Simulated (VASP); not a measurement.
Method: PBE GGA, VASP's PBE PAW potentials (set 64) (plane waves; VASP 6.6.1).

Input for VASP

POSCAR:
```
NiAl
1
    2.8926903487     0.0000000000     0.0000000000
    0.0000000000     2.8926903487     0.0000000000
    0.0000000000     0.0000000000     2.8926903487
Al Ni
1 1
Direct
  0.5000000000   0.5000000000   0.5000000000
  0.0000000000   0.0000000000   0.0000000000
```

**INCAR**
```
! general
SYSTEM   =  NiAl
PREC     =  Accurate
ENCUT    =  500
LREAL    =  .False.
LASPH    =  .True.

! electronic loop
EDIFF    =  1E-6
NELM     =  100
ALGO     =  Normal
LMAXMIX  =  4

! smearing
ISMEAR   =  1
SIGMA    =  0.1

! functional
GGA      =  PE

! ions
IBRION   =  2
NSW      =  40
ISIF     =  3
EDIFFG   =  -0.02
PSTRESS  =  50

! output
LWAVE    =  .False.
LCHARG   =  .False.
```

KPOINTS:
```
Automatic mesh
0
Gamma
13 13 13
0 0 0
```

POTCAR, in this order: Al Ni (PBE.64 set). Program: vasp_std.

Energy and stress use the plane-wave basis of the starting cell.

Q: What does the run give for the energy per atom (σ→0), volume per atom, band gap (on the k-mesh)?

A: 
```yaml
energy per atom (σ→0): -5.266 eV/atom
band gap (on the k-mesh): none (metal, semimetal or under 0.01 eV)
volume_per_atom: 11.75 Å³/atom
```

**OSZICAR**
```
...
DAV:   2    -0.108692124552E+02   -0.16002E+00   -0.60472E+00  1866   0.428E+01    0.470E+00
DAV:   3    -0.105373002531E+02    0.33191E+00   -0.24641E+00  1918   0.269E+01    0.679E-01
DAV:   4    -0.105326676219E+02    0.46326E-02   -0.14617E-02  1818   0.169E+00    0.207E-01
DAV:   5    -0.105321849271E+02    0.48269E-03   -0.12574E-03  2558   0.410E-01    0.416E-02
DAV:   6    -0.105321946049E+02   -0.96778E-05   -0.27411E-05  1748   0.638E-02    0.132E-02
DAV:   7    -0.105321965988E+02   -0.19939E-05   -0.68675E-07  1014   0.903E-03    0.291E-03
DAV:   8    -0.105321969786E+02   -0.37983E-06   -0.26075E-07   848   0.907E-03
   3 F= -.97989303E+01 E0= -.97989986E+01  d E =-.115544E-01
```

The compound is NiAl in the CsCl type structure. This run relaxes it under an external pressure of 5 GPa. F and E0 in the last line of OSZICAR include the pressure–volume term, while the energy per atom given above leaves it out. Symmetry was kept, so distortions that lower it aren't found. The run is not spin-polarised, so no magnetic state was tried. The electron count is odd and the run is not spin-polarised, which forces a metal.
